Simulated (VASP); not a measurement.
Calculation: PBE GGA, VASP's PBE PAW potentials (set 64) (plane waves; VASP).

Input for VASP

INCAR:
```
SYSTEM = LiZn36O36
PREC = Normal
ENCUT = 400
EDIFF = 1E-5
NELM = 100
ALGO = Fast
LREAL = Auto
LASPH = .TRUE.
ISMEAR = 0
SIGMA = 0.05
GGA = PE
LMAXMIX = 4
LWAVE = .FALSE.
LCHARG = .FALSE.
NELMIN = 4
ISYM = 0
NELECT = 650.0
IBRION = 2
ISIF = 2
NSW = 60
EDIFFG = -0.03
```

POSCAR:
```
LiZn36O36
1
    4.9323206922    -8.5430313976     0.0000000000
    4.9323206922     8.5430313976     0.0000000000
    0.0000000000     0.0000000000    10.5847753715
Zn O Li
36 36 1
Direct
  0.2222220000   0.1111110000   0.2500000000
  0.1111110000   0.2222220000   0.0000000000
  0.2251520000   0.1150880000   0.7480440000
  0.1076480000   0.2211940000   0.4992570000
  0.2222220000   0.4444440000   0.2500000000
  0.1111110000   0.5555560000   0.0000000000
  0.2260270000   0.4436010000   0.7485920000
  0.1111110000   0.5555560000   0.5000000000
  0.2222220000   0.7777780000   0.2500000000
  0.1111110000   0.8888890000   0.0000000000
  0.2222220000   0.7777780000   0.7500000000
  0.1111110000   0.8888890000   0.5000000000
  0.5555560000   0.1111110000   0.2500000000
  0.4444440000   0.2222220000   0.0000000000
  0.5555560000   0.1111110000   0.7500000000
  0.4461120000   0.2185980000   0.4976930000
  0.5555560000   0.4444440000   0.2500000000
  0.4444440000   0.5555560000   0.0000000000
  0.5499300000   0.4401110000   0.7534730000
  0.4398020000   0.5552580000   0.4992950000
  0.5555560000   0.7777780000   0.2500000000
  0.4444440000   0.8888890000   0.0000000000
  0.5555560000   0.7777780000   0.7500000000
  0.4444440000   0.8888890000   0.5000000000
  0.8888890000   0.1111110000   0.2500000000
  0.7777780000   0.2222220000   0.0000000000
  0.8888890000   0.1111110000   0.7500000000
  0.7777780000   0.2222220000   0.5000000000
  0.8888890000   0.4444440000   0.2500000000
  0.7777780000   0.5555560000   0.0000000000
  0.8888890000   0.4444440000   0.7500000000
  0.7777780000   0.5555560000   0.5000000000
  0.8888890000   0.7777780000   0.2500000000
  0.7777780000   0.8888890000   0.0000000000
  0.8888890000   0.7777780000   0.7500000000
  0.7777780000   0.8888890000   0.5000000000
  0.2201960000   0.1095710000   0.4385070000
  0.1111110000   0.2222220000   0.1910000000
  0.2222220000   0.1111110000   0.9410000000
  0.1104540000   0.2162290000   0.6890080000
  0.2230370000   0.4445880000   0.4365480000
  0.1111110000   0.5555560000   0.1910000000
  0.2222220000   0.4444440000   0.9410000000
  0.1111110000   0.5555560000   0.6910000000
  0.2222220000   0.7777780000   0.4410000000
  0.1111110000   0.8888890000   0.1910000000
  0.2222220000   0.7777780000   0.9410000000
  0.1111110000   0.8888890000   0.6910000000
  0.5555560000   0.1111110000   0.4410000000
  0.4444440000   0.2222220000   0.1910000000
  0.5555560000   0.1111110000   0.9410000000
  0.4437570000   0.2168020000   0.6917010000
  0.5520270000   0.4441260000   0.4382520000
  0.4444440000   0.5555560000   0.1910000000
  0.5555560000   0.4444440000   0.9410000000
  0.4470010000   0.5578400000   0.6929260000
  0.5555560000   0.7777780000   0.4410000000
  0.4444440000   0.8888890000   0.1910000000
  0.5555560000   0.7777780000   0.9410000000
  0.4444440000   0.8888890000   0.6910000000
  0.8888890000   0.1111110000   0.4410000000
  0.7777780000   0.2222220000   0.1910000000
  0.8888890000   0.1111110000   0.9410000000
  0.7777780000   0.2222220000   0.6910000000
  0.8888890000   0.4444440000   0.4410000000
  0.7777780000   0.5555560000   0.1910000000
  0.8888890000   0.4444440000   0.9410000000
  0.7777780000   0.5555560000   0.6910000000
  0.8888890000   0.7777780000   0.4410000000
  0.7777780000   0.8888890000   0.1910000000
  0.8888890000   0.7777780000   0.9410000000
  0.7777780000   0.8888890000   0.6910000000
  0.3350620000   0.3360030000   0.5994460000
```

KPOINTS:
```
Automatic mesh
0
gamma
1 1 1
0 0 0
```

POTCAR, in this order: Zn O Li (PBE.64 set). Program: vasp_gam.

Output

OSZICAR:
```
...
RMM:   5    -0.321481258766E+03    0.52705E-04   -0.34474E-04   778   0.419E-02    0.397E-02
RMM:   6    -0.321481266025E+03   -0.72588E-05   -0.96464E-05   701   0.177E-02
   7 F= -.32148127E+03 E0= -.32148127E+03  d E =-.796631E-01
       N       E                     dE             d eps       ncg     rms          rms(c)
DAV:   1    -0.321491842111E+03   -0.10583E-01   -0.10367E+01   824   0.604E+00    0.473E-01
RMM:   2    -0.321503919828E+03   -0.12078E-01   -0.13243E-01   780   0.798E-01    0.345E-01
RMM:   3    -0.321504683228E+03   -0.76340E-03   -0.16646E-02   780   0.280E-01    0.179E-01
RMM:   4    -0.321504615528E+03    0.67700E-04   -0.20130E-03   784   0.111E-01    0.116E-01
RMM:   5    -0.321504556922E+03    0.58606E-04   -0.53345E-04   781   0.557E-02    0.473E-02
RMM:   6    -0.321504569184E+03   -0.12262E-04   -0.16103E-04   758   0.233E-02    0.214E-02
RMM:   7    -0.321504565404E+03    0.37800E-05   -0.34112E-05   526   0.120E-02
   8 F= -.32150457E+03 E0= -.32150457E+03  d E =-.232994E-01
       N       E                     dE             d eps       ncg     rms          rms(c)
DAV:   1    -0.321503039625E+03    0.15296E-02   -0.66202E+00   808   0.483E+00    0.379E-01
RMM:   2    -0.321510823544E+03   -0.77839E-02   -0.85288E-02   780   0.640E-01    0.278E-01
RMM:   3    -0.321511304702E+03   -0.48116E-03   -0.10680E-02   780   0.224E-01    0.146E-01
RMM:   4    -0.321511257815E+03    0.46887E-04   -0.13068E-03   784   0.891E-02    0.928E-02
RMM:   5    -0.321511219652E+03    0.38163E-04   -0.34864E-04   781   0.450E-02    0.386E-02
RMM:   6    -0.321511227825E+03   -0.81730E-05   -0.10617E-04   730   0.188E-02    0.173E-02
RMM:   7    -0.321511225256E+03    0.25689E-05   -0.22485E-05   506   0.972E-03
   9 F= -.32151123E+03 E0= -.32151123E+03  d E =-.299592E-01
       N       E                     dE             d eps       ncg     rms          rms(c)
DAV:   1    -0.321514507062E+03   -0.32792E-02   -0.54143E+00   824   0.441E+00    0.324E-01
RMM:   2    -0.321521118304E+03   -0.66112E-02   -0.72449E-02   780   0.579E-01    0.226E-01
RMM:   3    -0.321521523206E+03   -0.40490E-03   -0.92120E-03   780   0.209E-01    0.122E-01
RMM:   4    -0.321521483450E+03    0.39756E-04   -0.11286E-03   782   0.806E-02    0.872E-02
RMM:   5    -0.321521443755E+03    0.39695E-04   -0.31122E-04   780   0.403E-02    0.292E-02
RMM:   6    -0.321521451606E+03   -0.78506E-05   -0.89504E-05   711   0.172E-02
  10 F= -.32152145E+03 E0= -.32152145E+03  d E =-.102263E-01
       N       E                     dE             d eps       ncg     rms          rms(c)
DAV:   1    -0.321516199630E+03    0.52441E-02   -0.67520E+00   824   0.492E+00    0.365E-01
RMM:   2    -0.321524528158E+03   -0.83285E-02   -0.91162E-02   780   0.649E-01    0.254E-01
RMM:   3    -0.321525043293E+03   -0.51514E-03   -0.11607E-02   780   0.235E-01    0.137E-01
RMM:   4    -0.321524996688E+03    0.46605E-04   -0.14340E-03   782   0.911E-02    0.983E-02
RMM:   5    -0.321524947714E+03    0.48974E-04   -0.39434E-04   780   0.453E-02    0.328E-02
RMM:   6    -0.321524957875E+03   -0.10161E-04   -0.11460E-04   726   0.193E-02    0.196E-02
RMM:   7    -0.321524954742E+03    0.31329E-05   -0.26810E-05   513   0.105E-02
  11 F= -.32152495E+03 E0= -.32152495E+03  d E =-.137295E-01
       N       E                     dE             d eps       ncg     rms          rms(c)
DAV:   1    -0.321525086139E+03   -0.12826E-03   -0.37852E+00   832   0.371E+00    0.266E-01
RMM:   2    -0.321530834524E+03   -0.57484E-02   -0.63064E-02   780   0.513E-01    0.149E-01
RMM:   3    -0.321531138674E+03   -0.30415E-03   -0.78083E-03   780   0.192E-01    0.870E-02
RMM:   4    -0.321531117890E+03    0.20784E-04   -0.88737E-04   784   0.693E-02    0.694E-02
RMM:   5    -0.321531073597E+03    0.44293E-04   -0.26871E-04   764   0.353E-02    0.180E-02
RMM:   6    -0.321531080105E+03   -0.65078E-05   -0.69618E-05   680   0.154E-02
  12 F= -.32153108E+03 E0= -.32153108E+03  d E =-.612536E-02
       N       E                     dE             d eps       ncg     rms          rms(c)
DAV:   1    -0.321514197347E+03    0.16876E-01   -0.12685E+01   812   0.679E+00    0.488E-01
RMM:   2    -0.321533505095E+03   -0.19308E-01   -0.21160E-01   780   0.940E-01    0.276E-01
RMM:   3    -0.321534512042E+03   -0.10069E-02   -0.26065E-02   780   0.352E-01    0.160E-01
RMM:   4    -0.321534443458E+03    0.68584E-04   -0.30070E-03   784   0.128E-01    0.128E-01
RMM:   5    -0.321534297185E+03    0.14627E-03   -0.90862E-04   780   0.647E-02    0.332E-02
RMM:   6    -0.321534318969E+03   -0.21784E-04   -0.23407E-04   754   0.280E-02    0.291E-02
RMM:   7    -0.321534313323E+03    0.56459E-05   -0.61960E-05   597   0.156E-02
  13 F= -.32153431E+03 E0= -.32153431E+03  d E =-.935858E-02
       N       E                     dE             d eps       ncg     rms          rms(c)
DAV:   1    -0.321533920496E+03    0.39847E-03   -0.32807E-01   896   0.109E+00    0.846E-02
RMM:   2    -0.321534411003E+03   -0.49051E-03   -0.53984E-03   780   0.150E-01    0.440E-02
RMM:   3    -0.321534439762E+03   -0.28759E-04   -0.67470E-04   778   0.564E-02    0.230E-02
RMM:   4    -0.321534439427E+03    0.33542E-06   -0.75260E-05   700   0.203E-02
  14 F= -.32153444E+03 E0= -.32153444E+03  d E =-.948469E-02
       N       E                     dE             d eps       ncg     rms          rms(c)
DAV:   1    -0.321534030268E+03    0.40949E-03   -0.14714E+00   802   0.232E+00    0.234E-01
RMM:   2    -0.321537435462E+03   -0.34052E-02   -0.36847E-02   780   0.397E-01    0.160E-01
RMM:   3    -0.321537645034E+03   -0.20957E-03   -0.45554E-03   780   0.146E-01    0.805E-02
RMM:   4    -0.321537625496E+03    0.19539E-04   -0.50400E-04   797   0.513E-02    0.579E-02
RMM:   5    -0.321537603119E+03    0.22377E-04   -0.12999E-04   740   0.263E-02    0.247E-02
RMM:   6    -0.321537606584E+03   -0.34652E-05   -0.39271E-05   557   0.115E-02
  15 F= -.32153761E+03 E0= -.32153761E+03  d E =-.316716E-02
       N       E                     dE             d eps       ncg     rms          rms(c)
DAV:   1    -0.321535644809E+03    0.19583E-02   -0.97732E-01   808   0.189E+00    0.193E-01
RMM:   2    -0.321537937301E+03   -0.22925E-02   -0.24800E-02   780   0.326E-01    0.133E-01
RMM:   3    -0.321538075494E+03   -0.13819E-03   -0.30626E-03   780   0.120E-01    0.678E-02
RMM:   4    -0.321538062446E+03    0.13048E-04   -0.35273E-04   799   0.430E-02    0.476E-02
RMM:   5    -0.321538047523E+03    0.14923E-04   -0.87621E-05   716   0.219E-02    0.213E-02
RMM:   6    -0.321538049995E+03   -0.24718E-05   -0.28764E-05   520   0.962E-03
  16 F= -.32153805E+03 E0= -.32153805E+03  d E =-.361057E-02
       N       E                     dE             d eps       ncg     rms          rms(c)
DAV:   1    -0.321537994694E+03    0.52829E-04   -0.53148E-02   872   0.440E-01    0.427E-02
RMM:   2    -0.321538109688E+03   -0.11499E-03   -0.12508E-03   780   0.733E-02    0.285E-02
RMM:   3    -0.321538116899E+03   -0.72114E-05   -0.15515E-04   713   0.269E-02    0.135E-02
RMM:   4    -0.321538116299E+03    0.60054E-06   -0.16702E-05   462   0.925E-03
  17 F= -.32153812E+03 E0= -.32153812E+03  d E =-.367687E-02
       N       E                     dE             d eps       ncg     rms          rms(c)
DAV:   1    -0.321538287896E+03   -0.17100E-03   -0.61561E-01   816   0.149E+00    0.114E-01
RMM:   2    -0.321539121149E+03   -0.83325E-03   -0.93746E-03   780   0.203E-01    0.746E-02
RMM:   3    -0.321539163053E+03   -0.41904E-04   -0.11538E-03   780   0.735E-02    0.417E-02
RMM:   4    -0.321539153693E+03    0.93601E-05   -0.13481E-04   757   0.269E-02    0.282E-02
RMM:   5    -0.321539147375E+03    0.63183E-05   -0.40898E-05   579   0.141E-02
  18 F= -.32153915E+03 E0= -.32153915E+03  d E =-.103108E-02
```

OUTCAR:
```
------------------------ aborting loop because EDIFF is reached ----------------------------------------
  FORCE on cell =-STRESS in cart. coord.  units (eV):
  Direction    XX          YY          ZZ          XY          YZ          ZX
  --------------------------------------------------------------------------------------
  Total       -4.8823933     -4.4224487     -6.5491239     -0.0101750     -0.0107571     -0.0021563
  in kB       -8.7693701     -7.9432538    -11.7630200     -0.0182756     -0.0193210     -0.0038730
  external PRESSURE =      -9.4918813 kB  Pullay stress =       0.0000000 kB
  volume of cell :      892.02
      direct lattice vectors                 reciprocal lattice vectors
     4.932320692 -8.543031398  0.000000000     0.101372160 -0.058527234  0.000000000
     4.932320692  8.543031398  0.000000000     0.101372160  0.058527234  0.000000000
     0.000000000  0.000000000 10.584775371     0.000000000  0.000000000  0.094475316
  FREE ENERGIE OF THE ION-ELECTRON SYSTEM (eV)
  ---------------------------------------------------
  free  energy   TOTEN  =      -321.5391473748 eV

  energy  without entropy=     -321.5391473748  energy(sigma->0) =     -321.53914737

 reached required accuracy - stopping structural energy minimisation
```
(Selected blocks of OUTCAR.)

**CONTCAR**
```
LiZn36O36
   1.00000000000000
     4.9323206922000002   -8.5430313976000001    0.0000000000000000
     4.9323206922000002    8.5430313976000001    0.0000000000000000
     0.0000000000000000    0.0000000000000000   10.5847753714999993
  Zn              O               Li
    36    36     1
Direct
     0.2219364761731987    0.1106961219910952    0.2514630927487881
     0.1105038008664597    0.2217560051024732    0.0036387254943050
     0.2157132337537549    0.0976772756020397    0.7590871357573864
     0.0979503642513828    0.2156189584175033    0.4900024772892982
     0.2218514595245346    0.4445012272922720    0.2514029324712660
     0.1100164943113596    0.5565724567588176    0.0039006732874729
     0.2156312574772389    0.4507505528404568    0.7591526122977523
     0.1106684994063746    0.5553889508723455    0.4994230702829957
     0.2230976249457898    0.7782031858421130    0.2508352288416060
     0.1099597019468312    0.8865261266615159    0.0039229715862659
     0.2223339192896779    0.7775532971390300    0.7513407680600169
     0.1108118809630361    0.8886879577979077    0.4994321292024156
     0.5572853926071730    0.1093543891086390    0.2458977418417485
     0.4447954535919488    0.2215656910110542    0.0037909590537179
     0.5536702074371697    0.1127077432814005    0.7485485524937900
     0.4509580848726228    0.2152189243922119    0.4899945603273749
     0.5554505944783242    0.4443432609918782    0.2515468513358085
     0.4447427366991680    0.5560988353504074    0.0037623756486868
     0.5684811120433937    0.4505213841753780    0.7593791540786174
     0.4505935863245943    0.5685230034828527    0.4900702110094644
     0.5571513476530539    0.7809768672941910    0.2460137450837170
     0.4446185209648601    0.8888125275867890    0.9969641956225709
     0.5534949505865671    0.7733827312394981    0.7484987153061277
     0.4431707724965692    0.8881015390007146    0.5013197419934495
     0.8856334351754160    0.1094221299716427    0.2459480748904952
     0.7778382282052761    0.2219924338919641    0.9969079067278368
     0.8930151084673689    0.1128488361377027    0.7484350220024673
     0.7782783903149426    0.2230860974479774    0.5013545626444634
     0.8882826349301098    0.4434708565309300    0.2509044106675201
     0.7798392983454028    0.5564933534557247    0.0041089904105157
     0.8887528598995540    0.4440845403326847    0.7514029739171066
     0.7770590594271752    0.5551861295383418    0.4996008389493375
     0.8882762584210001    0.7781770942878278    0.2508812835387048
     0.7776505765544828    0.8889756695919452    0.9969506493805116
     0.8886735742117347    0.7775092051996162    0.7515387395443587
     0.7782341418282381    0.8881212251084862    0.5014465459081993
     0.2236536805878944    0.1140148837171298    0.4428107117873394
     0.1106023906531151    0.2218950653746327    0.1927550081031054
     0.2219113193041878    0.1102254639928630    0.9442436047921855
     0.1215873213060520    0.2272682457375861    0.6852429315457494
     0.2234054322722558    0.4428683867574424    0.4426571798215531
     0.1109127190696136    0.5554978176783540    0.1925113387080085
     0.2218926474370445    0.4447072784871962    0.9443143504789887
     0.1096268607346951    0.5566623239936223    0.6889422224114452
     0.2225392452199134    0.7779055466005385    0.4402402404236595
     0.1109773064989988    0.8888349709645450    0.1925624667907712
     0.2213188213423157    0.7772009007602985    0.9399547202578034
     0.1095272025981600    0.8857630351426611    0.6889513183353545
     0.5589661356641387    0.1074011978236183    0.4359204365770234
     0.4445824936681028    0.2218001154219804    0.1929023432341727
     0.5545857179162792    0.1120268287662159    0.9372046090489572
     0.4393617493099931    0.2269246674659783    0.6852849493477909
     0.5518116950459694    0.4424529461792717    0.4428986151843920
     0.4445251022932222    0.5559780128573647    0.1928608279833590
     0.5561382603801012    0.4445356257980745    0.9443759913865911
     0.4390937168850924    0.5448363179381788    0.6852704117815839
     0.5589969117154368    0.7845402481384887    0.4360414061971192
     0.4434301742049395    0.8882937096286259    0.1861653851624075
     0.5544143736153112    0.7753682306844680    0.9371548808921939
     0.4448004810032067    0.8887346041246905    0.6902839936290840
     0.8819442048490502    0.1073578266119315    0.4360033449017081
     0.7783142892331053    0.2231344315976108    0.1861444976602255
     0.8911785258155905    0.1121420857568055    0.9370822245079754
     0.7776816745066200    0.2216260277131077    0.6902986750099460
     0.8881572162153165    0.4437556941939403    0.4403125969795550
     0.7773815816496658    0.5553771992490307    0.1927246406378428
     0.8893020956642573    0.4453235231289534    0.9400004272165267
     0.7804147764733224    0.5566941026444197    0.6890783640275441
     0.8883683678756404    0.7776635167099589    0.4402671817028707
     0.7781346194983934    0.8884044169759334    0.1861413064545423
     0.8892159825144359    0.7771297253850959    0.9401301371493492
     0.7775372371583767    0.8887875255914769    0.6903707491862439
     0.3334936313743986    0.3329719156804785    0.6237692909889494
```

At this cut-off the stress carries a Pulay error, which pulls relaxed volumes low. The cell is charged, with a uniform compensating background. The supercell is sampled at Γ alone, which is coarse: total energies, pressure and levels can be off, energies of defects by several tenths of an eV.

The cell is a supercell with a defect, built from ZnO (wurtzite): Li_i, charge -1. Interstitial Li is a shallow donor in ZnO, so this is in effect Li⁺ with two electrons at the bottom of the host's conduction band, not a localised negative state of the defect. The run is not spin-polarised, so no state with unpaired spins was tried.
